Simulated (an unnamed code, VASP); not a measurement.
# TiO2 in two plane-wave programs

Wanted: the spread between two codes on one cell, functional and k mesh. The cell is taken from a series of runs on this material, whose earlier steps may have relaxed, scaled, displaced or heated it; both programs get it as it stands.

Calculated with the unnamed code; plane waves, with VASP 6.6.1 beside it; PBE.

## 1. The starting structure

The cell holds 3 atoms: 1 Ti and 2 O. Its edges and angles: a = 2.882 Å, b = 2.882 Å, c = 28.700 Å, α = 90.0°, β = 90.0°, γ = 120.0°. It derives from TiO2. Vacuum lies along c.

As a file:

```
Ti O
1.0
     2.88201    0.00000    0.00000
    -1.44100    2.49589    0.00000
     0.00000    0.00000   28.70000
Ti O
1 2
Cartesian
  0.0000 1.6639 10.0000
  1.4410 0.7920 11.1265
  1.4410 0.8720 8.8735
```

## 2. VASP: single point, PBE, pair 1

With cell and atoms fixed, the geometry can't cause a difference; cores, projectors, grids and the points listed under the comparison can.

Lines of VASP's logs that name or quote its potential files are left out.

INCAR

```
SYSTEM = TiO2
PREC = Accurate
ENCUT = 520
EDIFF = 1E-06
NELM = 120
ISMEAR = 0
SIGMA = 0.02
LREAL = .FALSE.
ALGO = Normal
GGA = PE
NBANDS = 18
LASPH = .TRUE.
LORBIT = 11
LWAVE = .FALSE.
LCHARG = .FALSE.
ISIF = 2
LDIPOL = .TRUE.
IDIPOL = 3
DIPOL = 0.5 0.5 0.348
LVHAR = .TRUE.
GGA_COMPAT = .FALSE.
EFERMI = MIDGAP
NELMDL = -8
KPAR = 2
```

POSCAR

```
TiO2
1.0
    2.8820051933      0.0000000000      0.0000000000
   -1.4410025967      2.4958897113      0.0000000000
    0.0000000000      0.0000000000     28.7000000000
Ti O
1 2
Direct
    0.3333333333      0.6666666667      0.3484320557
    0.6586534921      0.3173069842      0.3876845417
    0.6746798412      0.3493596825      0.3091795698
```

KPOINTS

```
Automatic mesh
0
Gamma
12 12 1
0 0 0
```

Potentials, in the order of the species: Ti_sv and O (PBE family, release 64).

Started as:

```bash
mpirun -np 2 vasp_std
```

Numbers of over 12 decimals in the logs are rounded to 6 here.

The program printed:

```text
[banner, memory and clock lines left out]
running    2 mpi-ranks, on    1 nodes
 distrk:  each k-point on    1 cores,    2 groups
 distr:  one band on    1 cores,    1 groups

 POSCAR found type information on POSCAR TiO
 POSCAR found :  2 types and       3 ions
 LDA part: xc-table for (Slater+PW92), standard interpolation
 POSCAR, INCAR and KPOINTS ok, starting setup
 FFT: planning ... GRIDC
 FFT: planning ... GRID_SOFT
 FFT: planning ... GRID
 WAVECAR not read
 entering main loop
       N       E                     dE             d eps       ncg     rms          rms(c)
DAV:   1     0.227570339576E+03    0.22757E+03   -0.11918E+04  1900   0.107E+03
DAV:   2     0.163384431595E+01   -0.22594E+03   -0.21745E+03  2134   0.297E+02
DAV:   3    -0.319793477744E+02   -0.33613E+02   -0.33485E+02  2376   0.118E+02
DAV:   4    -0.332780735703E+02   -0.12987E+01   -0.12965E+01  2206   0.222E+01
DAV:   5    -0.333474941286E+02   -0.69421E-01   -0.69398E-01  2230   0.402E+00
DAV:   6    -0.333489898982E+02   -0.14958E-02   -0.14957E-02  2136   0.584E-01
DAV:   7    -0.333490263604E+02   -0.36462E-04   -0.36462E-04  2366   0.853E-02
DAV:   8    -0.333490266989E+02   -0.33852E-06   -0.33842E-06  2000   0.896E-03    0.212E+01
DAV:   9    -0.274712289999E+02    0.58778E+01   -0.65419E+01  1990   0.801E+01    0.186E+01
DAV:  10    -0.264862219199E+02    0.98501E+00   -0.51362E+01  1884   0.588E+01    0.982E+00
DAV:  11    -0.251650951915E+02    0.13211E+01   -0.36514E+00  1844   0.222E+01    0.230E+00
DAV:  12    -0.251458697284E+02    0.19225E-01   -0.44071E-01  2140   0.522E+00    0.136E+00
DAV:  13    -0.251550253313E+02   -0.91556E-02   -0.54404E-02  1918   0.212E+00    0.719E-01
DAV:  14    -0.251476424334E+02    0.73829E-02   -0.22129E-02  1694   0.155E+00    0.223E-01
[...]
DAV:  21    -0.251474850042E+02   -0.27106E-04   -0.26330E-05  2064   0.519E-02    0.534E-03
DAV:  22    -0.251475154989E+02   -0.30495E-04   -0.37919E-06  1726   0.154E-02    0.254E-03
DAV:  23    -0.251475470581E+02   -0.31559E-04   -0.12203E-06  1374   0.594E-03    0.321E-03
DAV:  24    -0.251475577925E+02   -0.10734E-04   -0.34984E-07  1246   0.387E-03    0.214E-03
DAV:  25    -0.251475699755E+02   -0.12183E-04   -0.12576E-06  1422   0.795E-03    0.790E-04
DAV:  26    -0.251475714844E+02   -0.15089E-05   -0.97390E-08  1030   0.195E-03    0.805E-04
DAV:  27    -0.251475729702E+02   -0.14858E-05   -0.52828E-08  1074   0.155E-03    0.776E-04
DAV:  28    -0.251475738790E+02   -0.90879E-06   -0.83558E-08  1036   0.248E-03
   1 F= -.25147574E+02 E0= -.25147574E+02  d E =0.000000E+00
```

Hardware: 2 MPI ranks of Intel Xeon Platinum 8259CL at 2.50GHz (Skylake/Cascade Lake), shared host.

OUTCAR, selected parts (step 2):

```text
ion  position               nearest neighbor table
   1  0.333  0.667  0.348-   2 1.98   3 1.99   3 1.99   2 2.03   2 2.03   3 2.04
   2  0.659  0.317  0.388-   1 1.98   1 2.03   1 2.03
   3  0.675  0.349  0.309-   1 1.99   1 1.99   1 2.04

  LATTYP: Found a hexagonal cell.
 ALAT       =     2.8820051933
 C/A-ratio  =     9.9583443037

 Subroutine GETGRP returns: Found  2 space group operations
 (whereof  2 operations were pure point group operations)

The static configuration has the point symmetry C_1h.

 Found     43 irreducible k-points:

   k-points           NKPTS =     43   k-points in BZ     NKDIM =     43   number of bands    NBANDS=     18

   dimension x,y,z NGX =    24 NGY =   24 NGZ =  216
   dimension x,y,z NGXF=    48 NGYF=   48 NGZF=  432

   ENCUT  =  520.0 eV  38.22 Ry    6.18 a.u.   5.36  5.36 53.36*2*pi/ulx,y,z

   NELECT =      24.0000    total number of electrons

 k-points in reciprocal lattice and weights: Automatic mesh
   0.00000000  0.00000000  0.00000000       0.007
   0.08333333 -0.00000000  0.00000000       0.028
   0.00000000  0.08333333  0.00000000       0.014
   0.16666667 -0.00000000  0.00000000       0.028
   0.00000000  0.16666667  0.00000000       0.014
   0.25000000 -0.00000000  0.00000000       0.028
   0.00000000  0.25000000  0.00000000       0.014
   0.33333333 -0.00000000  0.00000000       0.028
   0.00000000  0.33333333  0.00000000       0.014
[...]
0.41666667  0.33333333  0.00000000       0.028
   0.33333333  0.33333333  0.00000000       0.014

 dipolmoment           0.000000      0.000000     -0.000042 electrons x Angstroem

 average (electrostatic) potential at core
       1 -87.3544       2 -80.6161       3 -80.6150

 E-fermi :  -5.9460

 k-point     1 :       0.0000    0.0000    0.0000
  band No.  band energies     occupation
    ...
      8      -9.4597      2.00000
      9      -9.4578      2.00000
     10      -8.1257      2.00000
     11      -8.1252      2.00000
     12      -6.7930      2.00000
     13      -3.4181      0.00000
     14      -2.4739      0.00000
     15      -2.4711      0.00000
     16      -2.2056      0.00000
     17      -2.2036      0.00000
    ...

 k-point     2 :       0.0833   -0.0000    0.0000
  band No.  band energies     occupation
    ...
      8      -9.6137      2.00000
      9      -9.3747      2.00000
     10      -8.2958      2.00000
     11      -8.2305      2.00000
     12      -6.7059      2.00000
     13      -3.6454      0.00000
     14      -2.5183      0.00000
     15      -2.3655      0.00000
     16      -2.2294      0.00000
     17      -2.1240      0.00000
    ...

 k-point     3 :       0.0000    0.0833    0.0000
  band No.  band energies     occupation
    ...
      8      -9.6142      2.00000
      9      -9.3735      2.00000
     10      -8.2978      2.00000
     11      -8.2291      2.00000
     12      -6.7068      2.00000
     13      -3.6446      0.00000
     14      -2.4774      0.00000
     15      -2.4384      0.00000
     16      -2.1760      0.00000
     17      -2.1446      0.00000
    ...

  Total        0.2146082      0.2166957      0.0452126     -0.0000000     -0.4438114      0.0000000
  in kB        1.6655389      1.6817398      0.3508879     -0.0000000     -3.4443475      0.0000000
  external PRESSURE =       1.2327222 kB  Pullay stress =       0.0000000 kB

  energy-cutoff  :      520.00
  volume of cell :      206.44
      direct lattice vectors                 reciprocal lattice vectors
     2.882005193  0.000000000  0.000000000     0.346980638  0.200329365  0.000000000
    -1.441002597  2.495889711  0.000000000     0.000000000  0.400658729  0.000000000
     0.000000000  0.000000000 28.700000000     0.000000000  0.000000000  0.034843206

 POSITION                                       TOTAL-FORCE (eV/Angst)
 -----------------------------------------------------------------------------------
     -0.00000      1.66393     10.00000         0.000000     -0.010830     -0.000554
      1.44100      0.79196     11.12655         0.000000     -0.191604      0.043997
      1.44100      0.87196      8.87345        -0.000000      0.202434     -0.043444
 -----------------------------------------------------------------------------------
    total drift:                                0.000001     -0.000021     -0.000185

  FREE ENERGIE OF THE ION-ELECTRON SYSTEM (eV)
  ---------------------------------------------------
  free  energy   TOTEN  =       -25.1475738790 eV

  energy  without entropy=      -25.1475738790  energy(sigma->0) =      -25.14757388

 vacuum level on the upper side and lower side of the slab         1.994         1.995

 total charge
# of ion       s       p       d       tot
------------------------------------------
    1        2.212   6.259   1.843  10.315
    2        1.583   3.407   0.000   4.991
    3        1.583   3.407   0.000   4.991
--------------------------------------------------
tot          5.379  13.073   1.843  20.296

[... 3 further parts left out ...]
```

This run has no spin polarisation, so a moment on Ti, if there is one, isn't seen.

## 3. The unnamed code: single point, PBE, pair 1

The unnamed code runs on its default PAW (the set named soft_2) files.

The same cell, functional, mesh and smearing now go to the unnamed code, which takes its cutoff from its data sets.

input.yaml

```yaml
crystal:
  lattice:
    - [2.8820051933, 0.0, 0.0]
    - [-1.4410025967, 2.4958897113, 0.0]
    - [0.0, 0.0, 28.7]
  atoms:
    - { symbol: Ti, position: [0.3333333333, 0.6666666667, 0.3484320557] }
    - { symbol: O, position: [0.6586534921, 0.3173069842, 0.3876845417] }
    - { symbol: O, position: [0.6746798413, 0.3493596825, 0.3091795698] }
  periodic: [true, true, false]
kpoints:
  mp_grid: { grid: [12, 12, 1] }
hamiltonian:
  xc: pbe
scf:
  occupations: { method: gaussian, width: 0.02 }
output:
  forces: true
  stress: true
  eigenvalues: true
```

Started as:

```bash
dft run input.yaml --threads 8 --pin off --max-ram 14336MiB --backend cpu --events-out ev --progress --plain --runs-dir out
```

The program printed:

```text
Engine: dft, aarch64-unknown-linux-gnu
Pseudopotentials: kind: paw
Pseudopotential: Ti, paw, valence charge 12, recommended cutoff 420 eV (normal), Ti.paw
Pseudopotential: O, paw, valence charge 6, recommended cutoff 420 eV (normal), O.paw
Functional definition: PBE
  parameter kappa = 0.804
  parameter beta = 0.066725
  exchange = pbe_x(kappa = kappa, mu = beta*pi^2/3)
  correlation = pbe_c(beta = beta)
Crystal: 3 atoms, lattice volume = 206.444 Å³
Basis set: ecut = 420 eV, 4055 PW (Γ), exchange–correlation on 40×40×384 points (8 copies of the dense FFT grid, shifted against one another)
Bands: 16, of which v1, the nominal top of the filled ones, is band 12 counted from 1 (11 counted from 0)
Symmetry: 2 space group operations
Space group: Cm (ITA 8), of the structure as read, at distance tolerance 5.9e-5 Å
k-points: 43 of 144 (time reversal used)
Non-local potential: Ti, projectors of the file, l = 0: 3, l = 1: 2, l = 2: 3, l = 3: 1
Non-local potential: O, projectors of the file, l = 0: 2, l = 1: 2, l = 2: 1
PAW form: soft (Blöchl's): semilocal exchange-correlation on the pseudo side does not see the compensation charge
PAW one-centre angular grid: Ti, 590 points (default); XC on 64 Gauss nodes
PAW one-centre angular grid: O, 110 points (default); XC on 64 Gauss nodes
Initial density: superposition of atomic densities (neutral atoms: chi_scale 0, normalization atom), corrected by the library's trained network
Initial wavefunctions: pseudopotential atomic-orbital guess
Functional: x = pbe(κ = 0.804, μ = 0.219515), c = pbe(β = 0.066725)
SCF iter   1: F=—  HF=-3636.976062 eV  |F-HF|=—  |Δ(HF+E_count)|=         —  Δρ=5.90e-3  dr2=4.04e-2  ethr=1.77e-3  ⟨swp⟩=13.7  Hψ=6121  notcnv=0
preconditioner: auto → none  [insulator: Δε(μ)=1.363 eV  Ē_g=9.709 eV  σ=0.020 eV  W_gap=1.00  n_scr=16 (ndim 8)  ℏωp=10.3 eV  f_vac=0.819  D(μ)=0.00/eV (n_scr^D=0)  ε∞_Penn≈2.1]
SCF iter   2: F=—  HF=-3636.972055 eV  |F-HF|=—  |Δ(HF+E_count)|=   4.01e-3  Δρ=5.02e-3  dr2=5.05e-2  ethr=1.68e-4  ⟨swp⟩=3.9  Hψ=2051  notcnv=0
SCF iter   3: F=—  HF=-3636.973298 eV  |F-HF|=—  |Δ(HF+E_count)|=   1.24e-3  Δρ=4.83e-3  dr2=5.86e-2  ethr=1.68e-4  ⟨swp⟩=3.5  Hψ=1512  notcnv=0
SCF iter   4: F=—  HF=-3636.964635 eV  |F-HF|=—  |Δ(HF+E_count)|=   8.66e-3  Δρ=1.05e-3  dr2=9.66e-4  ethr=1.68e-4  ⟨swp⟩=2.6  Hψ=1212  notcnv=0
SCF iter   5: F=—  HF=-3636.965010 eV  |F-HF|=—  |Δ(HF+E_count)|=   3.74e-4  Δρ=5.68e-4  dr2=1.41e-3  ethr=4.02e-6  ⟨swp⟩=3.3  Hψ=1645  notcnv=0
SCF iter   6: F=—  HF=-3636.964897 eV  |F-HF|=—  |Δ(HF+E_count)|=   1.13e-4  Δρ=2.79e-4  dr2=1.86e-4  ethr=4.02e-6  ⟨swp⟩=2.5  Hψ=893  notcnv=0
SCF iter   7: F=—  HF=-3636.964888 eV  |F-HF|=—  |Δ(HF+E_count)|=   9.20e-6  Δρ=7.69e-5  dr2=1.04e-5  ethr=7.75e-7  ⟨swp⟩=3.3  Hψ=1208  notcnv=0
SCF iter   8: F=—  HF=-3636.964982 eV  |F-HF|=—  |Δ(HF+E_count)|=   9.41e-5  Δρ=1.03e-5  dr2=1.36e-7  ethr=4.33e-8  ⟨swp⟩=3.3  Hψ=1393  notcnv=0
SCF iter   9: F=-3636.964982 eV  HF=-3636.964982 eV  |F-HF|=2.82e-9  |Δ(HF+E_count)|=   2.85e-7  Δρ=5.03e-6  dr2=3.68e-8  ethr=4.17e-10  ⟨swp⟩=10.8  Hψ=4362  notcnv=0
SCF 1 converged in 9 iterations: F = -3636.964982 eV  dr2 = 3.68e-8
  greatest PAW one-centre occupation: 0.999 electrons in one spin orbital (limit 2), on the Ti atom at site 0 (counted from 0), in its partial waves of l = 0
SCF converged after 9 iterations
Free energy (F): -3636.964982 eV
Harris-Foulkes:  -3636.964982 eV  (|F-HF|=2.82e-9)
Internal energy: -3636.964982 eV  (E = F + TS)
E sigma→0 (E₀):  -3636.964982 eV
Fermi energy:    -7.917693 eV
--- Per-component energies (eV) ---
  E_band       = -612.430964
  E_kinetic    = 621.738083
  E_local      = -45815.458672  (includes V_loc(G=0)·N_el)
  E_nonlocal   = 99.762893
  E_hartree    = 22515.502965
  E_xc         = -245.742386
  E_vxc        = -311.139927  (∫ρ·V_xc dr)
  E_paw        = -1361.042633  (= ΣΔE_a)
  E_vpaw       = -238.332061  (= ΣTr[D̂ρ^β])
  E_aug_tail   = 0.004989  (compensation charges beyond the density's cutoff)
  E_ewald      = 20548.269780
  E_smearing   = -0.000000  (= −TS)
  E_closure    = 0.000000  (closes the sum)
  Σ components = -3636.964982   (vs F -3636.964982, Δ=0.00e0)
--- Forces (eV/Å), atoms counted from 1 ---
  atom   1  Ti     0.00000000    -0.00991496    -0.00055204
  atom   2  O      0.00000000    -0.19622628    -0.02425292
  atom   3  O     -0.00000000     0.20613995     0.02479135
  max |Σ_I F_I| component: 1.36e-5 eV/Å
--- 2D stress c σ (N/m, compression-positive) ---
        0.112314      -0.000000       0.000000
       -0.000000       0.116192       0.000000
        0.000000       0.000000       0.000000
  P = ½ c Tr σ = 0.1143 N/m
--- Band table (eV; the first three rows and the last of 43) ---
  k-point 0: bands = [... 8 lower, -11.4290, -10.0981, -10.0977, -8.7716, -5.3814, -4.4286, -4.4258, -4.1616]
  k-point 1: bands = [... 8 lower, -11.3446, -10.2706, -10.2016, -8.6858, -5.6087, -4.4314, -4.3935, -4.1316]
  k-point 2: bands = [... 8 lower, -11.1139, -10.6505, -10.4622, -8.5841, -6.1299, -4.4293, -4.4231, -4.0325]
  k-point 42: bands = [... 8 lower, -11.5308, -10.7585, -10.5156, -8.7611, -7.2927, -4.9852, -3.9270, -3.8074]
```

It took 2.2 s on 8 threads of Arm Neoverse V1, shared host; peak memory 0.56 GiB.

## 4. Differences

Known differences besides the potentials themselves: the unnamed code cuts the interaction across the vacuum, VASP repeats the sheet with a dipole correction (LDIPOL); the cutoff is 420 eV in the unnamed code and 520 eV in VASP. Total energies have different zeros and are not compared.

Both answers:

```tsv
quantity	unnamed code	VASP	difference
gap on the k mesh (eV)	1.250	1.229	+0.021
```

Forces (eV/Å; atoms numbered as in POSCAR):

```tsv
atom	unnamed code x, y, z	VASP x, y, z
Ti1	0.000, -0.010, -0.001	0.000, -0.011, -0.001
O2	0.000, -0.196, -0.024	0.000, -0.192, 0.044
O3	0.000, 0.206, 0.025	0.000, 0.202, -0.043
```

The forces differ by 32 meV/Å r.m.s., which is 33.8 % of the r.m.s. force of 0.095 eV/Å (both taken over all components). A gap on the mesh is an upper bound, since the band edges may lie between its points. Where the cell holds vacuum, a pressure given here is an average over it and none of the material.

## 5. The unnamed code: single point, PBE, pair 2

With cell and atoms fixed, the geometry can't cause a difference; cores, projectors, grids and the points listed under the comparison can.

The cell is taken from a series of runs on this material, whose earlier steps may have relaxed, scaled, displaced or heated it; both programs get it as it stands.

input.yaml, the sections that differ from step 3:

```yaml
crystal:
  lattice:
    - [2.8820051933, 0.0, 0.0]
    - [-1.4410025967, 2.4958897113, 0.0]
    - [0.0, 0.0, 28.7]
  atoms:
    - { symbol: Ti, position: [0.3333333333, 0.6666666667, 0.3484320557] }
    - { symbol: O, position: [0.6506403175, 0.301280635, 0.3876845417] }
    - { symbol: O, position: [0.6826930158, 0.3653860317, 0.3091795698] }
  periodic: [true, true, false]
# kpoints, hamiltonian, scf, output: as in step 3
```

The program printed:

```text
[...]
Crystal: 3 atoms, lattice volume = 206.444 Å³
Basis set: ecut = 420 eV, 4055 PW (Γ), exchange–correlation on 40×40×384 points (8 copies of the dense FFT grid, shifted against one another)
Bands: 16, of which v1, the nominal top of the filled ones, is band 12 counted from 1 (11 counted from 0)
Symmetry: 2 space group operations
[...]
k-points: 43 of 144 (time reversal used)
[...]
--- Band table (eV; the first three rows and the last of 43) ---
  k-point 0: bands = [... 8 lower, -11.4108, -10.0791, -10.0772, -8.7661, -5.3414, -4.5185, -4.5112, -3.9936]
  k-point 1: bands = [... 8 lower, -11.3294, -10.2529, -10.1777, -8.6868, -5.5679, -4.4926, -4.4758, -3.9811]
  k-point 2: bands = [... 8 lower, -11.1126, -10.6360, -10.4239, -8.5983, -6.0792, -4.4616, -4.4473, -3.9130]
  k-point 42: bands = [... 8 lower, -11.5124, -10.7412, -10.4912, -8.7887, -7.2021, -4.9373, -3.9275, -3.7231]
[key lines of the parts left out:]
SCF converged after 9 iterations
Free energy (F): -3636.987274 eV
Fermi energy:    -7.873517 eV
P = ½ c Tr σ = 0.4499 N/m
```

The job ended after 2.4 s (8 threads of Arm Neoverse V1, shared host; peak memory 0.56 GiB).

## 6. VASP: single point, PBE, pair 2

The same cell, functional, mesh and smearing now go to VASP, with its own data sets.

INCAR is that of step 2.

POSCAR

```
TiO2
1.0
    2.8820051933      0.0000000000      0.0000000000
   -1.4410025967      2.4958897113      0.0000000000
    0.0000000000      0.0000000000     28.7000000000
Ti O
1 2
Direct
    0.3333333333      0.6666666667      0.3484320557
    0.6506403175      0.3012806350      0.3876845417
    0.6826930158      0.3653860317      0.3091795698
```

KPOINTS is that of step 2.

Started as:

```bash
mpirun -np 2 vasp_std
```

The program printed:

```text
[... set-up lines as in an earlier step ...]
 entering main loop
       N       E                     dE             d eps       ncg     rms          rms(c)
DAV:   1     0.227757916701E+03    0.22776E+03   -0.11918E+04  1900   0.107E+03
DAV:   2     0.192113496284E+01   -0.22584E+03   -0.21687E+03  2128   0.297E+02
DAV:   3    -0.319588114394E+02   -0.33880E+02   -0.33751E+02  2388   0.119E+02
DAV:   4    -0.332570437235E+02   -0.12982E+01   -0.12960E+01  2218   0.221E+01
[...]
DAV:  26    -0.251693130142E+02   -0.54728E-05   -0.82768E-07  1342   0.831E-03    0.125E-03
DAV:  27    -0.251693141077E+02   -0.10935E-05   -0.78433E-08  1026   0.303E-03    0.220E-04
DAV:  28    -0.251693149571E+02   -0.84939E-06   -0.25848E-08  1022   0.100E-03
   1 F= -.25169315E+02 E0= -.25169315E+02  d E =0.000000E+00
```

OUTCAR, selected parts (step 6):

```text
  Total        0.3610072      0.3752249     -0.0865852     -0.0000000     -0.7501817      0.0000000
  in kB        2.8017176      2.9120592     -0.6719732     -0.0000000     -5.8220378      0.0000000
  external PRESSURE =       1.6806012 kB  Pullay stress =       0.0000000 kB

 POSITION                                       TOTAL-FORCE (eV/Angst)
 -----------------------------------------------------------------------------------
     -0.00000      1.66393     10.00000         0.000000     -0.052528     -0.005676
      1.44100      0.75196     11.12655         0.000000     -0.306615     -0.012533
      1.44100      0.91196      8.87345        -0.000000      0.359143      0.018209
 -----------------------------------------------------------------------------------
    total drift:                                0.000001      0.000039     -0.000154

  FREE ENERGIE OF THE ION-ELECTRON SYSTEM (eV)
  ---------------------------------------------------
  free  energy   TOTEN  =       -25.1693149571 eV

  energy  without entropy=      -25.1693149571  energy(sigma->0) =      -25.16931496

[... 2 parts as in an earlier step ...]

[... 1 further part left out ...]
[key lines of the parts left out:]
E-fermi :  -5.9054
```

The run ends at a pressure of 0.17 GPa, with forces up to 0.36 eV/Å.

## 7. Side by side

Compared:

```tsv
quantity	unnamed code	VASP	difference
gap on the k mesh (eV)	1.343	1.323	+0.020
```

Forces (eV/Å; atoms numbered as in POSCAR):

```tsv
atom	unnamed code x, y, z	VASP x, y, z
Ti1	0.000, -0.049, -0.005	0.000, -0.053, -0.006
O2	0.000, -0.319, -0.082	0.000, -0.307, -0.013
O3	0.000, 0.367, 0.087	0.000, 0.359, 0.018
```

The forces differ by 33 meV/Å r.m.s., which is 20.7 % of the r.m.s. force of 0.159 eV/Å (both taken over all components). A gap on the mesh is an upper bound, since the band edges may lie between its points. Where the cell holds vacuum, a pressure given here is an average over it and none of the material.

(Part 1 of 2 ends here.)

[Lines on the potential files, build, host, timing and source positions are cut from VASP's logs without a mark.]

[Logs are printed without paths, hosts, clocks, repeated set-up lines and the standing remarks that a program may print on its own settings, such as how far it seeks lower states.]

[Hosts, paths, dates, database ids (printed as entryN), source tags and the programs' standing remarks are cut or masked in the printed files.]

[VASP runs that did not converge can be left out without a line of their own.]
